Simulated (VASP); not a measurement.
```
MnAs
1.0
    3.74748     0.00000     0.00000
   -1.87374     3.24541     0.00000
    0.00000     0.00000     5.71623
Mn As
2 2
Cartesian
  0.01257   0.04441  -0.04078
  0.05314   0.00629   2.96812
  1.81594   1.03723   4.25546
 -0.00791   2.15749   1.39154
```

All values below come from LDA (Ceperley-Alder, Perdew-Zunger), VASP's LDA PAW potentials (set 64) (plane waves; VASP). Numerical set-up: 300 eV cut-off, 5×5×3 Γ-centred mesh, Fermi-Dirac smearing of 0.10 eV, potentials Mn_pv As.

At this cut-off the stress carries a Pulay error, which pulls relaxed volumes low. The run has a spin-polarised start. It ended ferromagnetic, with about 2.9 μB on each Mn. Other spin orders were not tried in this run.

**Question.** Which forces act on the atoms, in eV/Å?

**Answer.** 
```tsv
atom	Fx	Fy	Fz
Mn1	-0.221	-0.281	0.296
Mn2	-0.462	-0.216	-0.700
As3	0.607	0.400	0.238
As4	0.075	0.097	0.165
```

**Question.** Give the stress tensor in GPa (positive for a compressed cell).

**Answer.** 
```
-13.85    0.83    0.51
  0.83  -14.77    0.36
  0.51    0.36  -16.63
```
The pressure is its mean diagonal, -15.08 GPa.

The structure comes from a computed database's MnAs entry; how it stands against other phases isn't given here. The cell was not relaxed at this level, atoms are displaced from their ideal sites. The k-mesh is coarse (spacing up to 0.39 per Å, 2π included), so the numbers may not be converged in it.
